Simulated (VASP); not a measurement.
# Ti2CF2 MXene monolayer in VASP, part 2 of 4

Aim: model Ti2CF2 MXene monolayer by a slab and find how far its highest filled level lies below the vacuum.

VASP 6.6.1; PBE with D3(BJ), no spin polarisation; plane waves and PAW (F, Ti, C).

So far. Step 2 (Relaxing the slab): The run ended after 11 ionic steps, 1.288 eV below its first step, once forces and stress met EDIFFG = -0.02.

### Step 3. Potential and states of the slab

A static run writes the electrostatic potential without exchange and correlation (LVHAR), which is flat in the vacuum and gives the level to count from. The dipole correction cancels the field that unlike faces would set up across the vacuum.

The input, INCAR:

```
SYSTEM = Ti2CF2
PREC = Normal
ENCUT = 520
EDIFF = 1E-06
NELM = 120
ISMEAR = -1
SIGMA = 0.05
LREAL = .FALSE.
ALGO = Fast
GGA = PE
IVDW = 12
NBANDS = 28
LASPH = .TRUE.
LORBIT = 11
LWAVE = .FALSE.
LCHARG = .TRUE.
IDIPOL = 3
LDIPOL = .TRUE.
DIPOL = 0.5 0.5 0.5
LVHAR = .TRUE.
LVACPOTAV = .TRUE.
LELF = .TRUE.
NEDOS = 1500
```

The input, POSCAR:

```
Ti2CF2
1.0
    3.0327463367      0.0000000000      0.0000000000
   -1.5163731683      2.6264353708      0.0000000000
    0.0000000000      0.0000000000     22.2755009081
F Ti C
2 2 1
Direct
    0.3333333333      0.6666666667      0.3923813106
    0.6666666667      0.3333333333      0.6076186894
    0.6666666667      0.3333333333      0.4484502217
    0.3333333333      0.6666666667      0.5515497783
    0.0000000000      0.0000000000      0.5000000000
```

The input, KPOINTS:

```
Automatic mesh
0
Gamma
12 12 1
0 0 0
```

PAW data sets: F, Ti and C (PBE family, release 64).

The run is started by

```console
$ mpirun -np 2 vasp_std
```

The log of the run:

```text
[banner, memory and clock lines left out]
running    2 mpi-ranks, on    1 nodes
 distrk:  each k-point on    2 cores,    1 groups
 distr:  one band on    1 cores,    2 groups

 POSCAR found type information on POSCAR F TiC
 POSCAR found :  3 types and       5 ions
 LDA part: xc-table for (Slater+PW92), standard interpolation
 POSCAR, INCAR and KPOINTS ok, starting setup
 FFT: planning ... GRIDC
 FFT: planning ... GRID_SOFT
 FFT: planning ... GRID
 WAVECAR not read
 entering main loop
       N       E                     dE             d eps       ncg     rms          rms(c)
DAV:   1     0.272658535506E+03    0.27266E+03   -0.98124E+03  1064   0.752E+02
DAV:   2     0.514544393974E+01   -0.26751E+03   -0.24131E+03  1200   0.198E+02
DAV:   3    -0.482351005501E+02   -0.53381E+02   -0.52330E+02  1284   0.105E+02
DAV:   4    -0.496789392698E+02   -0.14438E+01   -0.14410E+01  1280   0.209E+01
DAV:   5    -0.497039490888E+02   -0.25010E-01   -0.25005E-01  1248   0.283E+00    0.326E+01
RMM:   6    -0.396612673935E+02    0.10043E+02   -0.17910E+01  1233   0.184E+01    0.747E+00
RMM:   7    -0.393751509815E+02    0.28612E+00   -0.12253E+00  1216   0.592E+00    0.773E+00
RMM:   8    -0.392933182353E+02    0.81833E-01   -0.88694E-01  1263   0.404E+00    0.484E+00
RMM:   9    -0.391868705143E+02    0.10645E+00   -0.14618E-01  1277   0.194E+00    0.349E-01
RMM:  10    -0.391854372040E+02    0.14333E-02   -0.18535E-02  1300   0.559E-01    0.219E-01
RMM:  11    -0.391837056554E+02    0.17315E-02   -0.46506E-03  1334   0.375E-01    0.179E-01
RMM:  12    -0.391818918978E+02    0.18138E-02   -0.18009E-03  1328   0.181E-01    0.987E-02
RMM:  13    -0.391826053655E+02   -0.71347E-03   -0.30293E-03  1327   0.253E-01    0.143E-01
RMM:  14    -0.391827571761E+02   -0.15181E-03   -0.82698E-04  1323   0.154E-01    0.669E-02
RMM:  15    -0.391831852469E+02   -0.42807E-03   -0.30637E-04  1340   0.829E-02    0.378E-02
RMM:  16    -0.391835307087E+02   -0.34546E-03   -0.20579E-04  1359   0.720E-02    0.285E-02
RMM:  17    -0.391836842590E+02   -0.15355E-03   -0.21912E-05  1335   0.254E-02    0.133E-02
RMM:  18    -0.391838240053E+02   -0.13975E-03   -0.27135E-05  1322   0.242E-02    0.629E-03
RMM:  19    -0.391838783889E+02   -0.54384E-04   -0.29726E-06  1183   0.771E-03    0.377E-03
RMM:  20    -0.391838868632E+02   -0.84743E-05   -0.69830E-07  1026   0.329E-03    0.152E-03
RMM:  21    -0.391838904457E+02   -0.35826E-05   -0.15381E-07   964   0.198E-03    0.589E-04
RMM:  22    -0.391838917780E+02   -0.13323E-05   -0.13348E-07   921   0.173E-03    0.835E-04
RMM:  23    -0.391838920920E+02   -0.31393E-06   -0.24678E-08   719   0.962E-04
|                                                                             |
|           W    W    AA    RRRRR   N    N  II  N    N   GGGG   !!!           |
|           W    W   A  A   R    R  NN   N  II  NN   N  G    G  !!!           |
|           W    W  A    A  R    R  N N  N  II  N N  N  G       !!!           |
|           W WW W  AAAAAA  RRRRR   N  N N  II  N  N N  G  GGG   !            |
|           WW  WW  A    A  R   R   N   NN  II  N   NN  G    G                |
|           W    W  A    A  R    R  N    N  II  N    N   GGGG   !!!           |
|                                                                             |
|     Did not find any points to average over, which means that no vacuum     |
|     field-free region was found. Please increase the size of  your cell     |
|     in the dimension of the dipole correction to obtain accurate            |
|     workfunction values.                                                    |
|                                                                             |

   1 F= -.40281953E+02 E0= -.40273161E+02  d E =-.175852E-01
```

Wall time 26 s (2 MPI ranks of Intel Xeon 6975P-C (Granite Rapids), shared host); peak memory 0.39 GiB; 47 s of CPU time.

From OUTCAR (step 3):

```text
  LATTYP: Found a hexagonal cell.
 ALAT       =     3.0327463367
 C/A-ratio  =     7.3449930970

The static configuration has the point symmetry D_3d.

 Found     19 irreducible k-points:

   k-points           NKPTS =     19   k-points in BZ     NKDIM =     19   number of bands    NBANDS=     28

   ENCUT  =  520.0 eV  38.22 Ry    6.18 a.u.   5.64  5.64 41.42*2*pi/ulx,y,z

   NELECT =      26.0000    total number of electrons

 E-fermi :  -2.1674

 k-point     1 :       0.0000    0.0000    0.0000
  band No.  band energies     occupation
    ...
     10      -5.9258      2.00000
     11      -4.7328      2.00000
     12      -4.7328      2.00000
     13      -2.2374      1.60391
     14      -2.2374      1.60391
     15      -2.0298      0.11979
     16      -0.6605      0.00000
     17      -0.6605      0.00000
     18      -0.5969      0.00000
     19      -0.5969      0.00000
    ...

 k-point     2 :       0.0833    0.0000    0.0000
  band No.  band energies     occupation
    ...
     10      -5.8823      2.00000
     11      -4.9984      2.00000
     12      -4.7934      2.00000
     13      -2.3630      1.96077
     14      -2.1127      0.50155
     15      -1.9369      0.01969
     16      -0.7202      0.00000
     17      -0.6469      0.00000
     18      -0.6191      0.00000
     19      -0.5148      0.00000
    ...

 Edisp (eV)   -1.09806

  Total       0.00324     0.00324    -0.10195     0.00000     0.00000    -0.00000
  in kB       0.02928     0.02928    -0.92056     0.00000     0.00000    -0.00000
  external pressure =       -0.29 kB  Pullay stress =        0.00 kB

  energy-cutoff  :      520.00
  volume of cell :      177.43
      direct lattice vectors                 reciprocal lattice vectors
     3.032746337  0.000000000  0.000000000     0.329734138  0.190372094  0.000000000
    -1.516373168  2.626435371  0.000000000     0.000000000  0.380744187  0.000000000
     0.000000000  0.000000000 22.275500908     0.000000000  0.000000000  0.044892369

 POSITION                                       TOTAL-FORCE (eV/Angst)
 -----------------------------------------------------------------------------------
     -0.00000      1.75096      8.74049         0.000000      0.000000      0.001543
      1.51637      0.87548     13.53501        -0.000000     -0.000000     -0.001543
      1.51637      0.87548      9.98945         0.000000     -0.000000     -0.002120
     -0.00000      1.75096     12.28605        -0.000000      0.000000      0.002120
      0.00000      0.00000     11.13775         0.000000      0.000000      0.000000
 -----------------------------------------------------------------------------------
    total drift:                               -0.000000      0.000000      0.000000

  FREE ENERGIE OF THE ION-ELECTRON SYSTEM (eV)
  ---------------------------------------------------
  free  energy   TOTEN  =       -40.2819532853 eV

  energy  without entropy=      -40.2643681063  energy(sigma->0) =      -40.27316070

 vacuum level on the upper side and lower side of the slab         2.807         2.807

 total charge
# of ion       s       p       d       tot
------------------------------------------
    1        1.739   4.345   0.000   6.084
    2        1.739   4.345   0.000   6.084
    3        0.462   0.775   2.717   3.954
    4        0.462   0.775   2.717   3.954
    5        0.896   1.578   0.000   2.474
--------------------------------------------------
tot          5.298  11.818   5.434  22.550

[... 3 parts as in an earlier step ...]

[... 7 further parts left out ...]
```

Numbers from this step:

```yaml
electronic_cycles: 23
free_energy_toten: -40.28 eV
energy_at_zero_smearing: -40.27 eV
fermi_energy: -2.167 eV
dos_at_the_fermi_level: 2.161 states/eV/cell
vacuum_levels: 2.807, 2.807 eV
work_functions_of_the_upper_and_lower_face: 4.974, 4.974 eV
```

The density of states has structure finer than the step of the table below, so its rows give means over 0.5 eV, whole bins alone (the curve runs from -12.0 to 7.95 eV). Peaks (eV: height): total -7.31: 7.76, -6.42: 14.6, 1.53: 10.9, 1.93: 10.5; F p -7.31: 4.83, -6.42: 10.4; Ti s -7.31: 0.382, -6.75: 0.346, -4.58: 0.287, -3.61: 0.267; Ti p -6.58: 0.599, -4.58: 0.685, -3.53: 0.935, 3.86: 0.501; Ti d -3.53: 2.91, 1.53: 9.73, 1.93: 9.46, 4.50: 2.25.

Means over bins of 0.080 eV. The density of states by energy, zero at the Fermi level; means over each step; values in states/eV/cell:

```
energy (eV)    total      F p     Ti s     Ti p     Ti d      C s      C p
      -11.5    0.841   0.0127    0.216    0.103   0.0663    0.334  0.00132
      -11.0     1.39   0.0166    0.185    0.188    0.246    0.592  0.00224
      -10.5     1.46  0.00834   0.0642    0.206    0.362    0.657   6.6e-4
      -10.0  0.00536        0   6.4e-5   7.3e-4  0.00147  0.00248        0
       -9.5        0        0        0        0        0        0        0
       -9.0        0        0        0        0        0        0        0
       -8.5        0        0        0        0        0        0        0
       -8.0   0.0855   0.0464   0.0109   9.5e-4  0.00860   9.5e-5  0.00217
       -7.5     3.60     2.17    0.245    0.118    0.326  0.00841   0.0461
       -7.0     6.01     3.82    0.235    0.222    0.587   0.0139   0.0668
       -6.5     12.5     8.69    0.195    0.457     1.12   0.0390   0.0732
       -6.0     1.88     1.37   0.0124   0.0527    0.139   0.0190  0.00425
       -5.5   4.3e-4   3.0e-4        0   2.0e-5        0   9.8e-6        0
       -5.0    0.270   0.0413   0.0248   0.0589   0.0611   7.7e-5   0.0568
       -4.5     2.37    0.300    0.198    0.474    0.652  0.00311    0.508
       -4.0     1.72    0.129   0.0943    0.244    0.671  0.00357    0.391
       -3.5     5.13    0.445    0.161    0.610     2.02  0.00255     1.24
       -3.0     2.11   0.0950   0.0189    0.208     1.01  0.00114    0.560
       -2.5    0.437   0.0374   7.1e-4   0.0249    0.206   7.5e-5    0.117
       -2.0   0.0930  0.00564   1.3e-4   4.7e-4   0.0766   4.0e-5   1.3e-4
       -1.5    0.767   0.0493   6.8e-4  0.00620    0.614   2.1e-4   0.0159
       -1.0    0.875   0.0526  0.00119  0.00532    0.706   1.2e-4   0.0219
       -0.5     1.43   0.0844  0.00289  0.00524     1.16   6.4e-5   0.0409
        0.0     1.90   0.0890  0.00455  0.00517     1.62   1.3e-4   0.0340
        0.5     1.47   0.0751  0.00446  0.00455     1.25   9.5e-5   0.0301
        1.0     1.86   0.0838  0.00750  0.00836     1.60   1.2e-4   0.0401
        1.5     7.69    0.277   0.0396   0.0279     6.86   7.4e-4   0.0920
        2.0     8.99    0.339   0.0491   0.0440     8.11   8.2e-4    0.107
        2.5     2.69   0.0678   0.0986   0.0493     2.21  0.00149   0.0913
        3.0     1.27   0.0240   0.0977   0.0609    0.858  0.00139   0.0892
        3.5     1.72   0.0726   0.0793    0.205     1.06   0.0222   0.0953
        4.0     2.53    0.108   0.0684    0.382     1.46   0.0341    0.195
        4.5     2.79   0.0761   0.0561    0.333     1.51   0.0653    0.252
        5.0     2.58   0.0619   0.0292    0.310     1.18   0.0356    0.288
        5.5     2.62   0.0716   0.0288    0.256     1.08   0.0383    0.335
        6.0     2.60   0.0645   0.0315    0.170    0.683   0.0227    0.282
        6.5     1.59   0.0466   0.0304   0.0719    0.111   0.0136   0.0332
        7.0     2.07   0.0641   0.0378    0.116   0.0941   0.0194   0.0223
        7.5     1.51   0.0532   0.0288    0.103   0.0862   0.0187   0.0190
```

Zero at the Fermi level. Table of planar average of the electrostatic potential by height:

```
height (Å)  planar average of the electrostatic potential (eV)
       0.0                                                4.97
       0.5                                                4.97
       1.0                                                4.97
       1.5                                                4.97
       2.0                                                4.97
       2.5                                                4.97
       3.0                                                4.97
       3.5                                                4.97
       4.0                                                4.97
       4.5                                                4.97
       5.0                                                4.97
       5.5                                                4.97
       6.0                                                4.97
       6.5                                                4.97
       7.0                                                4.95
       7.5                                                4.81
       8.0                                                3.77
       8.5                                               -3.51
       9.0                                               -6.72
       9.5                                               -4.74
      10.0                                               -5.73
      10.5                                               -5.36
      11.0                                               -8.25
      11.5                                               -7.70
      12.0                                               -5.43
      12.5                                               -5.51
      13.0                                               -4.77
      13.5                                               -6.43
      14.0                                               0.656
      14.5                                                4.48
      15.0                                                4.90
      15.5                                                4.96
      16.0                                                4.97
      16.5                                                4.97
      17.0                                                4.97
      17.5                                                4.97
      18.0                                                4.97
      18.5                                                4.97
      19.0                                                4.97
      19.5                                                4.97
      20.0                                                4.97
      20.5                                                4.97
      21.0                                                4.97
      21.5                                                4.97
      22.0                                                4.97
```

Density of states in the PAW spheres, an atom over height of the layer and energy from the Fermi level.

Ten even steps from '_' (0.00 states/eV) to '@' (3.90 states/eV), each cell a mean:
```
__..__..__
__::__::__
__..__..__
__..__..__
__________
__________
__________
__________
__________
__......__
__------__
__......__
__......__
__......__
__________
__________
__________
##..__..##
@@::__::@@
==..__..==
--..__..--
__________
```
Columns: height of the layer (Å) from 8.7 to 13.5 (not evenly spaced); rows upwards: energy from the Fermi level (eV) from -7.9 to 0.5.

ELF in the ca plane at fractional y = 0.333, with atoms of F and Ti within 0.2 Å of it. It is the smooth field of the valence electrons, not physical close to the nuclei.

Ten even steps from '0' (0.00) to '9' (0.82), each cell a mean:
```
00000000000000000001210002465312688741000000
00000000000000000000000000133215999963100000
00000000000000000000000000022216978973100000
00000000000000000000000000133214999963100000
00000000000000000012220002565311588631000000
00000000000000002135652126887310122100010000
00000000000000000136762147997410000000000000
00000000000000000125641125886310123200000000
```
Columns run along c (16.0 Å, from fractional 0.06 to 0.78 of the cell), rows up along a (3.0 Å). Atoms in or near the plane, at fractional coordinates: F at (0.61, 0.67), Ti at (0.45, 0.67).

Electrostatic potential energy in the ca plane at fractional y = 0.333, with atoms of F and Ti within 0.2 Å of it. With pseudopotentials it is smooth inside the atoms' cores, unlike the true potential.

Ten even steps from '0' (-17 eV) to '9' (3 eV), each cell a mean:
```
99999999999999998753223566555546999999999999
99999999999999998631001367776100699999999999
99999999999999998631000367775000399999999999
99999999999999998632002467766200799999999999
99999999999999998753223566545667999999999999
99999999999999998776556654334578999999999999
99999999999999998777666654333578999999999999
99999999999999998875445655434578999999999999
```
Columns run along c (16.0 Å, from fractional 0.12 to 0.83 of the cell; values clipped at the 3rd and 97th percentile), rows up along a (3.0 Å). Atoms in or near the plane, at fractional coordinates: F at (0.61, 0.67), Ti at (0.45, 0.67).

Valence density in the ca plane at fractional y = 0.333, with atoms of F and Ti within 0.2 Å of it. It is the smooth field of the valence electrons, not physical close to the nuclei.

Ten steps, logarithmic in the rise over the least value, from '0' (0 e/Å³) to '9' (12 e/Å³), each cell a mean:
```
00000000000000001112332222212454200000000000
00000000000000000013443222123688410000000000
00000000000000000013543221124899520000000000
00000000000000000113443222123687410000000000
00000000000000001112222222212343200000000000
00000000000000012222123333221111000000000000
00000000000000012332123333322100000000000000
00000000000000001222122333221121000000000000
```
Columns run along c (16.0 Å, from fractional 0.12 to 0.83 of the cell), rows up along a (3.0 Å). Atoms in or near the plane, at fractional coordinates: F at (0.61, 0.67), Ti at (0.45, 0.67).

The map of layer states is cut here 0.5 eV above the Fermi level, so it leaves out the states above that.

The vacuum level lies 4.97 eV above the Fermi level at the upper face; both faces agree, as the slab has next to no dipole.

The program found no field-free point at its default tolerance, but its printed level agrees with the flat part of the planar average.

On this mesh the fine structure of the density of states is sampling noise, and high empty states may be cut by the number of bands.

[end of part 2 of 4]

[Lines on the potential files, build, host, timing and source positions are cut from VASP's logs without a mark.]

[Logs are printed without paths, hosts, clocks, repeated set-up lines and the standing remarks that a program may print on its own settings, such as how far it seeks lower states.]

[Hosts, paths, dates, database ids (printed as entryN), source tags and the programs' standing remarks are cut or masked in the printed files.]

[In band tables of VASP the shares of atoms and orbitals are scaled to a sum of 1 inside the atoms' spheres.]

[Runs that stopped without an error message from VASP are left out.]
